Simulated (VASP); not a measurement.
Input of a VASP 6.6.1 run:

The input INCAR:

```
PREC     = Accurate       # precision mode
ENCUT    = 520            # plane-wave cutoff, eV
EDIFF    = 1E-6           # SCF threshold, eV
ISMEAR   = 0              # smearing method
SIGMA    = 0.1            # smearing width, eV
LREAL    = F              # projectors in reciprocal space
LASPH    = T              # aspherical terms in the spheres
NELM     = 100            # most SCF steps
ALGO     = Normal         # electronic algorithm
ISIF     = 2              # what is computed and relaxed
LWAVE    = F              # write WAVECAR
LCHARG   = F              # write CHGCAR
LDIPOL   = T            
IDIPOL   = 3            
DIPOL    = 0.5 0.5 0.500
GGA      = PE             # functional
NBANDS   = 10             # bands
```

KPOINTS

```
Automatic mesh
0
Gamma
  8 8 1
```

Contents of POSCAR:

```
Ir
1.0
    2.0338470000      0.0000000000      0.0000000000
    0.0000000000      2.0338470000      0.0000000000
    0.0000000000      0.0000000000     14.0000000000
Ir
1
Direct
    0.0000000000      0.0000000000      0.5000000000
```

Potentials or basis: VASP PAW PBE potentials, release 64 (Ir).

The run is started by

```console
$ cat potpaw_PBE.64/Ir/POTCAR > POTCAR
$ mpirun -np 1 vasp_std > vasp.out
```

Problem. What does it give for the band gap on the k mesh?

Solution. None (metal or under the smearing width).

Caveat: the k mesh is coarse (spacing up to 0.39 Å⁻¹), so the values aren't converged; the cell as given lies far from equilibrium. Spin-orbit coupling is left out, which matters for the levels of Ir.

Time and hardware: the PBE single point behind this took 6.6 s of wall time on one MPI rank of Intel Xeon Platinum 8488C (Sapphire Rapids). The host was shared with other jobs.
